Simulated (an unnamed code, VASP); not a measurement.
**TiPd (Pd-Ti stack, (100) layers): VASP beside the unnamed code**

Aim: how closely do two programs agree when they are given the same cell, functional and k mesh? The cell is taken from a series of runs on this material, whose earlier steps may have relaxed, scaled, displaced or heated it; both programs get it as it stands.

Method: plane waves, with VASP 6.6.1 beside it; LDA, in the unnamed code.

### 1. Set-up

The cell holds 2 atoms: 1 Pd and 1 Ti. Cell: a = 2.632 Å, b = 2.632 Å, c = 27.933 Å, α = 90.0°, β = 90.0°, γ = 90.0°. It derives from TiPd. Vacuum lies along c.

### 2. The unnamed code: zone-centre phonons, LDA

The unnamed code runs on its PAW soft_1 files.

Second derivatives magnify differences that forces hide, and they need a tight electronic threshold.

input.yaml

```yaml
crystal:
  lattice:
    - [2.6316569374, 0.0, 0.0]
    - [0.0, 2.6316569374, 0.0]
    - [0.0, 0.0, 27.9332573082]
  atoms:
    - { symbol: Pd, position: [0.0, 0.0, 0.1999681324] }
    - { symbol: Ti, position: [0.5, 0.5, 0.2678122577] }
  periodic: [true, true, false]
kpoints:
  mp_grid: { grid: [6, 6, 1] }
hamiltonian:
  xc: lda
  pseudopotentials: { kind: paw, paw: { folder: soft_1 }, xc_functional: pbe }
scf:
  occupations: { method: methfessel_paxton, width: 0.2 }
output:
  eigenvalues: true
phonons:
  method: dfpt
  qmesh: [2, 2, 1]
  temperatures: { t_max: 1000, t_step: 50 }
  qpath:
    path: [[0.0, 0.0, 0.0], [0.0, 0.5, 0.0], [0.5, 0.5, 0.0], [0.0, 0.0, 0.0]]
    npoints: 10
```

Command:

```sh
$ dft run input.yaml --threads 4 --pin off --max-ram 12288MiB --backend cpu --events-out ev --progress --plain --runs-dir out
```

Numbers of over 12 decimals in the logs are rounded to 6 here.

The log of the run:

```text
Engine: dft, aarch64-unknown-linux-gnu
Pseudopotentials: kind: paw
Pseudopotential: Pd, paw, valence charge 18, recommended cutoff 420 eV (normal), soft_1/Pd.paw
Pseudopotential: Ti, paw, valence charge 12, recommended cutoff 420 eV (normal), soft_1/Ti.paw
Functional definition: SPW92
  exchange = slater_x
  correlation = pw_c
Crystal: 2 atoms, lattice volume = 193.455 Å³
Basis set: ecut = 420 eV, 3817 PW (Γ), exchange–correlation on 36×36×384 points (8 copies of the dense FFT grid, shifted against one another)
Bands: 19, of which v1, the nominal top of the filled ones, is band 15 counted from 1 (14 counted from 0)
Symmetry: 8 space group operations
k-points: 10 of 36
Non-local potential: Pd, projectors of the file, l = 0: 2, l = 1: 2, l = 2: 2, l = 3: 1
Non-local potential: Ti, projectors of the file, l = 0: 3, l = 1: 2, l = 2: 3, l = 3: 1
PAW form: soft (Blöchl's): semilocal exchange-correlation on the pseudo side does not see the compensation charge
PAW frozen core: Pd, regenerated for the run's functional, and the local potential with it (the file was generated under x = pbe(κ = 0.804, μ = 0.219515), c = pbe(β = 0.066725))
PAW frozen core: Ti, regenerated for the run's functional, and the local potential with it (the file was generated under x = pbe(κ = 0.804, μ = 0.219515), c = pbe(β = 0.066725))
PAW one-centre angular grid: Pd, 590 points (default); XC on 64 Gauss nodes
PAW one-centre angular grid: Ti, 590 points (default); XC on 64 Gauss nodes
Initial density: superposition of atomic densities (neutral atoms: chi_scale 0, normalization atom)
Initial wavefunctions: pseudopotential atomic-orbital guess
Functional: x = slater, c = lda
SCF iter   1: F=—  HF=-9303.349590 eV  |F-HF|=—  |Δ(HF+E_count)|=         —  Δρ=1.98e-1  dr2=3.46e2  ethr=3.10e-3  ⟨swp⟩=11.4  Hψ=1517  notcnv=0
preconditioner: auto → LDOS  [metal: Δε(μ)=0.042 eV  Ē_g=3.698 eV  σ=0.200 eV  W_gap=0.18  n_scr=16 (ndim 8)  ℏωp=10.0 eV  f_vac=0.768  D(μ)=2.07/eV (n_scr^D=12)  β→1.0]
SCF iter   2: F=—  HF=-9308.432952 eV  |F-HF|=—  |Δ(HF+E_count)|=    5.08e0  S|Δr|=    0.00e0  Δρ=1.62e-1  dr2=9.46e1  ethr=3.10e-3  ⟨swp⟩=10.6  Hψ=2460  notcnv=0
automatic band count: the SCF goes on with 23 bands, as 19 were too few: they end inside the smearing window of the response
SCF iter   3: F=—  HF=-9300.617653 eV  |F-HF|=—  |Δ(HF+E_count)|=    7.82e0  S|Δr|=    0.00e0  Δρ=1.03e-1  dr2=6.72e1  ethr=3.10e-3  ⟨swp⟩=4.8  Hψ=714  notcnv=0  defer=23
SCF iter   4: F=—  HF=-9295.454490 eV  |F-HF|=—  |Δ(HF+E_count)|=    5.16e0  S|Δr|=    0.00e0  Δρ=4.99e-2  dr2=2.50e1  ethr=3.10e-3  ⟨swp⟩=4.1  Hψ=712  notcnv=0  defer=23
SCF iter   5: F=—  HF=-9293.962353 eV  |F-HF|=—  |Δ(HF+E_count)|=    1.49e0  S|Δr|=    0.00e0  Δρ=1.94e-2  dr2=2.11e0  ethr=3.10e-3  ⟨swp⟩=4.1  Hψ=565  notcnv=0  defer=23
SCF iter   6: F=—  HF=-9293.979653 eV  |F-HF|=—  |Δ(HF+E_count)|=   1.73e-2  S|Δr|=    0.00e0  Δρ=2.36e-2  dr2=4.35e0  ethr=3.10e-3  ⟨swp⟩=3.4  Hψ=539  notcnv=0  defer=26
SCF iter   7: F=—  HF=-9293.805777 eV  |F-HF|=—  |Δ(HF+E_count)|=   1.74e-1  S|Δr|=    0.00e0  Δρ=3.22e-3  dr2=8.52e-2  ethr=3.10e-3  ⟨swp⟩=2.6  Hψ=391  notcnv=0  defer=26
SCF iter   8: F=—  HF=-9293.805051 eV  |F-HF|=—  |Δ(HF+E_count)|=   7.26e-4  S|Δr|=    0.00e0  Δρ=2.15e-3  dr2=1.07e-2  ethr=2.84e-4  ⟨swp⟩=2.5  Hψ=343  notcnv=0  defer=26
SCF iter   9: F=—  HF=-9293.804342 eV  |F-HF|=—  |Δ(HF+E_count)|=   7.09e-4  S|Δr|=    0.00e0  Δρ=8.54e-4  dr2=2.14e-3  ethr=3.55e-5  ⟨swp⟩=3.1  Hψ=399  notcnv=0  defer=26
SCF iter  10: F=—  HF=-9293.804553 eV  |F-HF|=—  |Δ(HF+E_count)|=   2.10e-4  S|Δr|=    0.00e0  Δρ=6.00e-4  dr2=2.41e-3  ethr=7.15e-6  ⟨swp⟩=3.2  Hψ=340  notcnv=0  defer=26
SCF iter  11: F=—  HF=-9293.804494 eV  |F-HF|=—  |Δ(HF+E_count)|=   5.83e-5  S|Δr|=    0.00e0  Δρ=3.96e-4  dr2=6.82e-4  ethr=7.15e-6  ⟨swp⟩=1.2  Hψ=227  notcnv=0  defer=26
SCF iter  12: F=—  HF=-9293.804448 eV  |F-HF|=—  |Δ(HF+E_count)|=   4.59e-5  S|Δr|=    0.00e0  Δρ=1.93e-4  dr2=2.47e-4  ethr=2.27e-6  ⟨swp⟩=1.8  Hψ=248  notcnv=0  defer=26
SCF iter  13: F=—  HF=-9293.804437 eV  |F-HF|=—  |Δ(HF+E_count)|=   1.14e-5  S|Δr|=    0.00e0  Δρ=6.38e-5  dr2=4.18e-5  ethr=8.25e-7  ⟨swp⟩=2.2  Hψ=261  notcnv=0  defer=26
SCF iter  14: F=—  HF=-9293.804439 eV  |F-HF|=—  |Δ(HF+E_count)|=   1.81e-6  S|Δr|=    0.00e0  Δρ=1.50e-5  dr2=1.56e-6  ethr=1.39e-7  ⟨swp⟩=2.2  Hψ=289  notcnv=0  defer=26
SCF iter  15: F=—  HF=-9293.804441 eV  |F-HF|=—  |Δ(HF+E_count)|=   2.11e-6  S|Δr|=    0.00e0  Δρ=6.76e-6  dr2=1.03e-7  ethr=5.21e-9  ⟨swp⟩=3.2  Hψ=391  notcnv=0  defer=26
SCF iter  16: F=—  HF=-9293.804441 eV  |F-HF|=—  |Δ(HF+E_count)|=   2.11e-8  S|Δr|=    0.00e0  Δρ=2.89e-6  dr2=1.51e-8  ethr=3.43e-10  ⟨swp⟩=3.9  Hψ=458  notcnv=0  defer=26
SCF iter  17: F=—  HF=-9293.804441 eV  |F-HF|=—  |Δ(HF+E_count)|=   3.58e-8  S|Δr|=    0.00e0  Δρ=1.10e-6  dr2=2.42e-9  ethr=5.02e-11  ⟨swp⟩=2.9  Hψ=422  notcnv=0  defer=26
SCF iter  18: F=—  HF=-9293.804441 eV  |F-HF|=—  |Δ(HF+E_count)|=   5.79e-9  S|Δr|=    0.00e0  Δρ=4.10e-7  dr2=3.77e-10  ethr=8.08e-12  ⟨swp⟩=3.4  Hψ=380  notcnv=0  defer=26
SCF iter  19: F=—  HF=-9293.804441 eV  |F-HF|=—  |Δ(HF+E_count)|=   1.60e-9  S|Δr|=    0.00e0  Δρ=1.18e-7  dr2=4.90e-11  ethr=1.26e-12  ⟨swp⟩=3.6  Hψ=461  notcnv=0  defer=26
SCF iter  20: F=-9293.804441 eV  HF=-9293.804441 eV  |F-HF|=4.80e-10  |Δ(HF+E_count)|=   1.35e-9  S|Δr|=    0.00e0  Δρ=2.99e-8  dr2=6.51e-13  ethr=1.00e-12  ⟨swp⟩=27.2  Hψ=2212  notcnv=0
SCF 1 converged in 20 iterations: F = -9293.804441 eV  dr2 = 6.51e-13
  greatest PAW one-centre occupation: 0.999 electrons in one spin orbital (limit 2), on the Pd atom at site 0 (counted from 0), in its partial waves of l = 0
phonons: the bands overlap, so this run is a metal and interpolates without the dipole-dipole term. If the crystal is really an insulator or semiconductor, its LO-TO splitting is missing
NSCF: frozen V_eff on 10 k-points
WARN: eigensolver did not converge (k=2): 1 band(s) unlocked after 2 eigensolves, warm-restarted (20 sweeps on the last) at ethr=1.82e-12 eV (storage-precision floor; scheduled 1.00e-12 eV) (lowest unlocked band 22, counted from 0; max residual 4.64e-6 eV among the unlocked bands, 4.64e-6 eV over every band; other slots of this pass that fall short are told together in one closing line; warning suppressed until the next SCF loop or pass starts)
WARN: eigensolver did not converge in 5 slots of this pass, the one above among them; of largest residual over every band (k=3): 1 band(s) unlocked (lowest unlocked band 22, counted from 0; max residual 4.86e-5 eV among the unlocked bands, 4.86e-5 eV over every band); of lowest unlocked band (k=2): band 22
NSCF: frozen V_eff on 16 k-points
DFPT response loops at q = (0, 0, 0) (fractional): preconditioner auto → none (partly filled bands, converged f_vac=0.775); β = 0.50; Broyden in place of MSR1
NSCF: frozen V_eff on 32 k-points
DFPT response loops at q = (0, -0.5, 0) (fractional): mixed as the last ones told, above
NSCF: frozen V_eff on 32 k-points
DFPT response loops at q = (-0.5, -0.5, 0) (fractional): mixed as the last ones told, above
SCF converged after 20 iterations
Stability not checked: this state was not tested for a lower state beside it, because cold or Methfessel-Paxton smearing, or corrected tetrahedra, fill the levels in a way that the test cannot read (fill_not_monotonic; see scf.lower_state_search)
Free energy (F): -9293.804441 eV
Harris-Foulkes:  -9293.804441 eV  (|F-HF|=4.80e-10)
Internal energy: -9293.804939 eV  (E = F + TS)
E sigma→0 (E₀):  -9293.804565 eV
Entropy (-TS):   0.000498 eV (0.249 meV/atom)
Fermi energy:    -4.762610 eV
--- Per-component energies (eV) ---
  E_band       = -957.139924
  E_kinetic    = 733.851518
  E_local      = -71204.263945  (includes V_loc(G=0)·N_el)
  E_nonlocal   = 441.291243
  E_hartree    = 34998.902236
  E_xc         = -252.808028
  E_vxc        = -319.884869  (∫ρ·V_xc dr)
  E_paw        = -4677.999395  (= ΣΔE_a)
  E_vpaw       = -605.938403  (= ΣTr[D̂ρ^β])
  E_aug_tail   = 0.000107  (compensation charges beyond the density's cutoff)
  E_ewald      = 30666.214642
  E_core_change = 1.006685  (= ΣΔE_core)
  E_smearing   = 0.000498  (= −TS)
  E_closure    = 0.000000  (closes the sum)
  Σ components = -9293.804441   (vs F -9293.804441, Δ=0.00e0)
--- Band table (eV; the first three rows and the last of 10) ---
  k-point 0: bands = [... 11 lower, -6.5138, -6.5138, -6.1387, -5.8345, -5.4322, -4.7481, -3.0577, -1.9774 (-1.9774°), ... 4 higher]
  k-point 1: bands = [... 11 lower, -7.3721, -6.4618, -5.8724, -5.6697, -5.3551, -4.4944, -3.3901, -1.9003, ... 4 higher]
  k-point 2: bands = [... 11 lower, -6.7886, -6.6750, -6.3302, -5.4855, -4.8716, -3.4388, -2.6171, -2.2641, ... 4 higher]
  k-point 9: bands = [... 11 lower, -8.3049, -5.0490, -4.2827, -4.0590, -4.0590, -2.2072, 0.1291, 1.1494, ... 4 higher]
  ° read free of the cell's end (the report's vacuum.weakly_bound_levels)
--- Phonons (Γ-DFPT): 4 representative perturbations + reference (Σ response iterations 22) ---
  ASR residual: 1.541e-5 → 0.000e0 eV/Å²; symmetrization residual: 1.984e-5 eV/Å²
  ASR residual per site (eV/Å²): 1.07e-5 1.54e-5
  Γ frequencies (cm⁻¹): 0.00 0.00 0.00 116.17 116.17 253.63
--- Phonons (arbitrary-q DFPT): 3 irreducible q on the 2×2×1 mesh ---
  q = [0.0000, 0.0000, 0.0000] (star 1, of the zone-centre solve; hermiticity 5.08e-6, symmetrization 2.62e-12): -0.00 0.00 0.00 116.17 116.17 253.63
  q = [0.0000, -0.5000, 0.0000] (star 2, 6 solved perturbations on 16 of 36 k-point pairs; hermiticity 3.18e-6, symmetrization 2.27e-9): -58.58 70.71 123.87 132.86 241.00 281.68
  q = [-0.5000, -0.5000, 0.0000] (star 1, 4 solved perturbations in 52 linear systems a pass and spin channel, the states on 16 of 36 k-point pairs; hermiticity 2.87e-7, symmetrization 1.84e-9): 107.15 130.32 229.10 229.10 306.23 306.23
  sum rule: each row above includes the acoustic sum rule's correction from the zone centre's row sums; it moved no ω² by more than (0.30 cm⁻¹)²
  mesh force constants: q→R imaginary residual 9.37e-18; ASR residual 1.541e-5 → 0.000e0 eV/Å²; symmetrization residual 4.441e-15 eV/Å²
  interpolated dispersion: 31 rows × 6 modes
  density of states and harmonic sums: on the 24×24×1 q-mesh, interpolated from the force constants of a 2×2×1 supercell (no non-analytic term)
  largest difference from the sums on the solved wave vectors: F 1.90e-1 eV, S 2.78e-4 and C_V 8.79e-5 eV/K
  zero-point energy: 0.059381 eV/cell   skipped modes (ω ≤ 0): 29, of them read as no rigid motion or as one in doubt: 26 (2.257e-1 modes/cell left out, lowest -58.58 cm⁻¹)   left out of the sums: 3.85e-2 of the cell's modes: C_V's classical limit lies that fraction below 3 k_B per atom; for a crystal, a wire or a layer, F and S can be off by more, and a phonons.interpolated_qmesh denser along its periods is the remedy for the sampling
```

Elapsed: 33 s, on 4 threads of Arm Neoverse V1, shared host; peak memory 0.65 GiB.

(Part 1 of 2 ends here.)

[Lines on the potential files, build, host, timing and source positions are cut from VASP's logs without a mark.]

[Logs are printed without paths, hosts, clocks, repeated set-up lines and the standing remarks that a program may print on its own settings, such as how far it seeks lower states.]

[Hosts, paths, dates, database ids (printed as entryN), source tags and the programs' standing remarks are cut or masked in the printed files.]

[VASP runs that did not converge can be left out without a line of their own.]
